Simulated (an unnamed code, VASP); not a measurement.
# Cross-check of Ti2NO2 between VASP and the unnamed code, part 2 of 3

Aim: how closely do two programs agree when they are given the same cell, functional and k mesh? The cell is taken from a series of runs on this material, whose earlier steps may have relaxed, scaled, displaced or heated it; both programs get it as it stands.

VASP 6.6.1 and the unnamed code.

So far: Set-up; VASP: zone-centre phonons, PBEsol.

### Step 2. VASP: zone-centre phonons, PBEsol (continued)

Level of this step: PBEsol, no spin polarisation; plane waves and PAW (N, Ti_sv, O) (VASP).

Parts of OUTCAR (step 2):

```text
ion  position               nearest neighbor table
   1  0.000  0.000  0.307-   2 2.12   3 2.12   3 2.12   2 2.12   3 2.12   2 2.12
   2  0.333  0.667  0.345-   4 1.95   4 1.95   4 1.95   1 2.12   1 2.12   1 2.12
   3  0.667  0.333  0.268-   5 1.95   5 1.95   5 1.95   1 2.12   1 2.12   1 2.12
   4  0.667  0.333  0.374-   2 1.95   2 1.95   2 1.95
   5  0.333  0.667  0.239-   3 1.95   3 1.95   3 1.95

  LATTYP: Found a hexagonal cell.
 ALAT       =     2.9638609372
 C/A-ratio  =    10.9991665232

 Subroutine GETGRP returns: Found 12 space group operations
 (whereof  6 operations were pure point group operations)

The static configuration has the point symmetry C_3v.
 The point group associated with its full space group is D_3d.

 Found     37 irreducible k-points:

   k-points           NKPTS =     37   k-points in BZ     NKDIM =     37   number of bands    NBANDS=     26

   dimension x,y,z NGX =    24 NGY =   24 NGZ =  270
   dimension x,y,z NGXF=    48 NGYF=   48 NGZF=  540

   ENCUT  =  600.0 eV  44.10 Ry    6.64 a.u.   5.92  5.92 65.11*2*pi/ulx,y,z

   NELECT =      41.0000    total number of electrons

 k-points in reciprocal lattice and weights: Automatic mesh
   0.00000000  0.00000000  0.00000000       0.003
   0.05555556 -0.00000000  0.00000000       0.019
   0.11111111 -0.00000000  0.00000000       0.019
   0.16666667  0.00000000  0.00000000       0.019
   0.22222222  0.00000000  0.00000000       0.019
   0.27777778  0.00000000  0.00000000       0.019
   0.33333333 -0.00000000  0.00000000       0.019
   0.38888889 -0.00000000  0.00000000       0.019
   0.44444444  0.00000000  0.00000000       0.019
[...]
0.33333333  0.27777778  0.00000000       0.037
   0.33333333  0.33333333  0.00000000       0.006

 average (electrostatic) potential at core
       1 -72.3739       2 -84.8773       3 -84.8773       4 -78.9807       5 -78.9807

  Total        0.1835241      0.1835241      0.0484645     -0.0000000      0.0000000     -0.0000000
[...]
POSITION                                       TOTAL-FORCE (eV/Angst)
 -----------------------------------------------------------------------------------
      0.00000      0.00000     10.00000        -0.000000      0.000000      0.000000
     -0.00000      1.71119     11.25252        -0.000000     -0.000000     -0.011314
      1.48193      0.85559      8.74748         0.000000      0.000000      0.011314
      1.48193      0.85559     12.19632         0.000000     -0.000000      0.044684
     -0.00000      1.71119      7.80368         0.000000      0.000000     -0.044684
 -----------------------------------------------------------------------------------
    total drift:                               -0.000000     -0.000000      0.000056

 Eigenvectors and eigenvalues of the dynamical matrix
 ----------------------------------------------------

   1 f  =   20.079990 THz   126.166301 2PiTHz  669.796383 cm-1    83.044130 meV
             X         Y         Z           dx          dy          dz
      0.000000  0.000000 10.000000     0.000000   -0.000000    0.801444
     -0.000000  1.711186 11.252521     0.000000   -0.000000   -0.352037
      1.481930  0.855593  8.747479     0.000000    0.000000   -0.352037
      1.481930  0.855593 12.196316    -0.000000   -0.000000    0.234336
     -0.000000  1.711186  7.803684    -0.000000    0.000000    0.234336

   2 f  =   18.181586 THz   114.238273 2PiTHz  606.472424 cm-1    75.192963 meV
             X         Y         Z           dx          dy          dz
      0.000000  0.000000 10.000000    -0.000000    0.000000    0.000000
     -0.000000  1.711186 11.252521    -0.000000    0.000000   -0.407515
      1.481930  0.855593  8.747479    -0.000000    0.000000    0.407515
      1.481930  0.855593 12.196316     0.000000   -0.000000    0.577868
     -0.000000  1.711186  7.803684     0.000000   -0.000000   -0.577868

   3 f  =   18.057237 THz   113.456966 2PiTHz  602.324592 cm-1    74.678698 meV
             X         Y         Z           dx          dy          dz
      0.000000  0.000000 10.000000    -0.000000    0.000000   -0.508984
     -0.000000  1.711186 11.252521    -0.000000    0.000000   -0.195735
      1.481930  0.855593  8.747479    -0.000000    0.000000   -0.195735
      1.481930  0.855593 12.196316     0.000000   -0.000000    0.576329
     -0.000000  1.711186  7.803684     0.000000   -0.000000    0.576329

   4 f  =   15.079835 THz    94.749399 2PiTHz  503.009157 cm-1    62.365159 meV
             X         Y         Z           dx          dy          dz
      0.000000  0.000000 10.000000     0.000311   -0.905148   -0.000000
     -0.000000  1.711186 11.252521    -0.000026    0.076710   -0.000000
      1.481930  0.855593  8.747479    -0.000026    0.076710   -0.000000
      1.481930  0.855593 12.196316    -0.000100    0.290636    0.000000
     -0.000000  1.711186  7.803684    -0.000100    0.290636   -0.000000

   5 f  =   15.079835 THz    94.749399 2PiTHz  503.009157 cm-1    62.365159 meV
             X         Y         Z           dx          dy          dz
      0.000000  0.000000 10.000000    -0.905148   -0.000311    0.000000
     -0.000000  1.711186 11.252521     0.076710    0.000026    0.000000
      1.481930  0.855593  8.747479     0.076710    0.000026   -0.000000
      1.481930  0.855593 12.196316     0.290636    0.000100    0.000000
     -0.000000  1.711186  7.803684     0.290636    0.000100   -0.000000

   6 f  =   10.683589 THz    67.126970 2PiTHz  356.366170 cm-1    44.183754 meV
             X         Y         Z           dx          dy          dz
      0.000000  0.000000 10.000000     0.000192   -0.286073    0.000000
     -0.000000  1.711186 11.252521    -0.000266    0.395794    0.000000
      1.481930  0.855593  8.747479    -0.000266    0.395794   -0.000000
      1.481930  0.855593 12.196316     0.000370   -0.549934   -0.000000
     -0.000000  1.711186  7.803684     0.000370   -0.549934   -0.000000

   7 f  =   10.683589 THz    67.126970 2PiTHz  356.366170 cm-1    44.183754 meV
             X         Y         Z           dx          dy          dz
      0.000000  0.000000 10.000000     0.286073    0.000192    0.000000
     -0.000000  1.711186 11.252521    -0.395794   -0.000266    0.000000
      1.481930  0.855593  8.747479    -0.395794   -0.000266   -0.000000
      1.481930  0.855593 12.196316     0.549934    0.000370    0.000000
     -0.000000  1.711186  7.803684     0.549934    0.000370   -0.000000

   8 f  =    8.858008 THz    55.656508 2PiTHz  295.471356 cm-1    36.633763 meV
             X         Y         Z           dx          dy          dz
      0.000000  0.000000 10.000000     0.000000   -0.000000    0.000000
     -0.000000  1.711186 11.252521    -0.000000    0.000000   -0.577868
      1.481930  0.855593  8.747479    -0.000000    0.000000    0.577868
      1.481930  0.855593 12.196316     0.000000   -0.000000   -0.407515
     -0.000000  1.711186  7.803684    -0.000000    0.000000    0.407515

   9 f  =    7.402628 THz    46.512081 2PiTHz  246.925079 cm-1    30.614794 meV
             X         Y         Z           dx          dy          dz
      0.000000  0.000000 10.000000     0.000000   -0.000000   -0.000000
     -0.000000  1.711186 11.252521     0.000145    0.164247   -0.000000
      1.481930  0.855593  8.747479    -0.000145   -0.164247    0.000000
      1.481930  0.855593 12.196316     0.000606    0.687766    0.000000
     -0.000000  1.711186  7.803684    -0.000606   -0.687766    0.000000

  10 f  =    7.402628 THz    46.512081 2PiTHz  246.925079 cm-1    30.614794 meV
             X         Y         Z           dx          dy          dz
      0.000000  0.000000 10.000000     0.000000   -0.000000   -0.000000
     -0.000000  1.711186 11.252521     0.164247   -0.000145    0.000000
      1.481930  0.855593  8.747479    -0.164247    0.000145   -0.000000
      1.481930  0.855593 12.196316     0.687766   -0.000606    0.000000
     -0.000000  1.711186  7.803684    -0.687766    0.000606   -0.000000

  11 f/i=    0.004928 THz     0.030966 2PiTHz    0.164395 cm-1     0.020382 meV
             X         Y         Z           dx          dy          dz
      0.000000  0.000000 10.000000     0.000000    0.000000    0.314043
     -0.000000  1.711186 11.252521     0.000000    0.000000    0.581169
      1.481930  0.855593  8.747479     0.000000    0.000000    0.581169
      1.481930  0.855593 12.196316     0.000000    0.000000    0.336052
     -0.000000  1.711186  7.803684     0.000000    0.000000    0.336052

  12 f/i=    0.006761 THz     0.042482 2PiTHz    0.225531 cm-1     0.027962 meV
             X         Y         Z           dx          dy          dz
      0.000000  0.000000 10.000000    -0.055847    0.309436    0.000000
     -0.000000  1.711186 11.252521    -0.103176    0.571679    0.000000
      1.481930  0.855593  8.747479    -0.103176    0.571679    0.000000
      1.481930  0.855593 12.196316    -0.059732    0.330961    0.000000
     -0.000000  1.711186  7.803684    -0.059732    0.330961    0.000000

  13 f/i=    0.006761 THz     0.042482 2PiTHz    0.225531 cm-1     0.027962 meV
             X         Y         Z           dx          dy          dz
      0.000000  0.000000 10.000000     0.309436    0.055847   -0.000000
     -0.000000  1.711186 11.252521     0.571679    0.103176   -0.000000
      1.481930  0.855593  8.747479     0.571679    0.103176   -0.000000
      1.481930  0.855593 12.196316     0.330961    0.059732   -0.000000
     -0.000000  1.711186  7.803684     0.330961    0.059732   -0.000000

  14 f/i=    3.057634 THz    19.211681 2PiTHz  101.991690 cm-1    12.645352 meV
             X         Y         Z           dx          dy          dz
      0.000000  0.000000 10.000000    -0.000000    0.000000   -0.000000
     -0.000000  1.711186 11.252521     0.687765    0.001430   -0.000000
      1.481930  0.855593  8.747479    -0.687765   -0.001430   -0.000000
      1.481930  0.855593 12.196316    -0.164247   -0.000342   -0.000000
     -0.000000  1.711186  7.803684     0.164247    0.000342   -0.000000

  15 f/i=    3.057634 THz    19.211681 2PiTHz  101.991690 cm-1    12.645352 meV
             X         Y         Z           dx          dy          dz
      0.000000  0.000000 10.000000    -0.000000   -0.000000   -0.000000
     -0.000000  1.711186 11.252521    -0.001430    0.687765   -0.000000
      1.481930  0.855593  8.747479     0.001430   -0.687765   -0.000000
      1.481930  0.855593 12.196316     0.000342   -0.164247   -0.000000
     -0.000000  1.711186  7.803684    -0.000342    0.164247   -0.000000

 ELASTIC MODULI CONTR FROM IONIC RELAXATION (kBar)
 Direction    XX          YY          ZZ          XY          YZ          ZX
 --------------------------------------------------------------------------------
 XX        -181.3176   -151.6852   -274.3311     -0.0000     60.7712      0.0000
 YY        -151.6852   -181.3176   -274.3311     -0.0000    -60.7712      0.0000
 ZZ        -274.3311   -274.3311   -695.3937     -0.0000     -0.0000      0.0000
 XY          -0.0000     -0.0000     -0.0000    -14.8162      0.0000     71.1725
 YZ          60.7712    -60.7712     -0.0000      0.0000   -249.2639     -0.0000
 ZX           0.0000      0.0000      0.0000     71.1725     -0.0000   -341.8909
 --------------------------------------------------------------------------------
```

This run has no spin polarisation, so a moment on Ti, if there is one, isn't seen. Its electron count is odd, so without a moment it is a metal by construction.

(Continued in part 3 of 3.)

[Lines on the potential files, build, host, timing and source positions are cut from VASP's logs without a mark.]

[Logs are printed without paths, hosts, clocks, repeated set-up lines and the standing remarks that a program may print on its own settings, such as how far it seeks lower states.]

[Hosts, paths, dates, database ids (printed as entryN), source tags and the programs' standing remarks are cut or masked in the printed files.]

[VASP runs that did not converge can be left out without a line of their own.]
